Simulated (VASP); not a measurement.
Level of theory: r2SCAN meta-GGA, VASP's PBE PAW potentials (set 64) (plane waves; VASP).

A VASP calculation is set up with these files.

**INCAR**
```
# general
SYSTEM  = GeS2
PREC    = Accurate
ENCUT   = 400
LREAL   = F
LASPH   = T

# electronic loop
EDIFF   = 1E-6
NELM    = 100
ALGO    = Normal
LMAXMIX = 4
LMIXTAU = T

# smearing
ISMEAR  = 0
SIGMA   = 0.05

# functional
METAGGA = R2SCAN

# ions
IBRION  = 2
NSW     = 60
ISIF    = 3
EDIFFG  = -0.02

# output
LWAVE   = F
LCHARG  = F
```

**POSCAR**
```
GeS2
1
   -2.8276671013     2.8276671013     4.4092629048
    2.8276671013    -2.8276671013     4.4092629048
    2.8276671013     2.8276671013    -4.4092629048
Ge S
2 4
Direct
  1.0000000000   0.0000000000   1.0000000000
  0.7500000000   0.2500000000   0.5000000000
  0.6411979333   0.6250000000   0.5161979333
  0.3750000000   0.8911979333   0.0161979333
  0.1088020667   0.1250000000   0.4838020667
  0.8750000000   0.3588020667   0.9838020667
```

KPOINTS:
```
kpoints
0
gamma
5 5 5
```

POTCAR, in this order: Ge_d S (PBE.64 set). Program: vasp_std.

Energy and stress use the plane-wave basis of the starting cell.

Estimate the energy per atom (σ→0), volume per atom.

The energy per atom (σ→0) is -10.363 eV/atom and the volume per atom is 23.99 Å³/atom.

**OSZICAR**
```
...
DAV:   5    -0.621726178799E+02    0.27062E-02   -0.46692E-03  1186   0.623E-01    0.783E-02
DAV:   6    -0.621753798718E+02   -0.27620E-02   -0.27473E-03  1172   0.405E-01    0.245E-02
DAV:   7    -0.621754768703E+02   -0.96998E-04   -0.15010E-04  1328   0.107E-01    0.178E-02
DAV:   8    -0.621754590777E+02    0.17793E-04   -0.58258E-05  1121   0.572E-02    0.105E-02
DAV:   9    -0.621754972431E+02   -0.38165E-04   -0.32575E-05  1056   0.435E-02    0.164E-03
DAV:  10    -0.621755046054E+02   -0.73624E-05   -0.42657E-06  1091   0.157E-02    0.162E-03
DAV:  11    -0.621755045140E+02    0.91399E-07   -0.79052E-07   810   0.786E-03
   3 F= -.62175505E+02 E0= -.62175505E+02  d E =-.135301E-01
```

The structure comes from a computed database's GeS2 entry (I-42d); how it stands against other phases isn't given here. This run relaxes it, but stops on the force criterion with about 0.11 GPa of pressure left. The framework is so soft that the volume is still noticeably below its equilibrium value. Symmetry was kept, so distortions that lower it aren't found. The start is the result of an earlier pass.
